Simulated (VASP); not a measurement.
Consider the following.

```xyz
1
Lattice="-1.3915 1.3915 1.3915 1.3915 -1.3915 1.3915 1.3915 1.3915 -1.3915" Properties=species:S:1:pos:R:3 pbc="T T T"
Fe     0.0000     0.0000     0.0000
```
Starting moments (μB, in the order of the record's atoms Fe): 2.1.

Method: PBEsol GGA, VASP's PBE PAW potentials (set 64) (plane waves; VASP 6.6.1). Run with 480 eV cut-off, 22×22×22 Γ-centred mesh, first-order Methfessel-Paxton smearing of 0.10 eV, potentials Fe.

Stress in GPa, positive for a compressed cell; the cube axes lie along x, y and z, and the ions stay on their sites.

```csv
strain,σxx,σyy,σzz
none,1.53,1.53,1.53
"εxx = +0.5 %, εyy = +0.5 %",-1.17,-1.17,-0.47
"εxx = -0.5 %, εyy = -0.5 %",4.25,4.25,3.58
"εxx = +1.0 %, εyy = +1.0 %",-3.74,-3.74,-2.35
"εxx = -1.0 %, εyy = -1.0 %",6.96,6.96,5.68
"εxx = +1.5 %, εyy = +1.5 %",-6.09,-6.09,-4.06
"εxx = -1.5 %, εyy = -1.5 %",9.57,9.57,7.68
"εxx = +2.0 %, εyy = +2.0 %",-8.23,-8.23,-5.61
"εxx = -2.0 %, εyy = -2.0 %",12.21,12.21,9.55
```

Q: Fit C11 and C12 to these rows, and predict the stress for εxx = -3.0 %, εyy = -3.0 %.

A: Least squares on Δσ_i = −C11 ε_i − C12 (ε_j + ε_k) over all components shown gives C11 = 325 GPa and C12 = 193 GPa, and so σxx, σyy, σzz = 17.09, 17.09, 13.13 GPa. The run gave 18.18, 18.18, 13.50 GPa; the difference holds the non-linear terms and numerical noise.

Left out are shears, moved atoms, failed runs and, from the fit, strains over 2.5 %.

The compound is Fe in the bcc structure. The spin order is the one that the start imposed; others were not tried in this run.
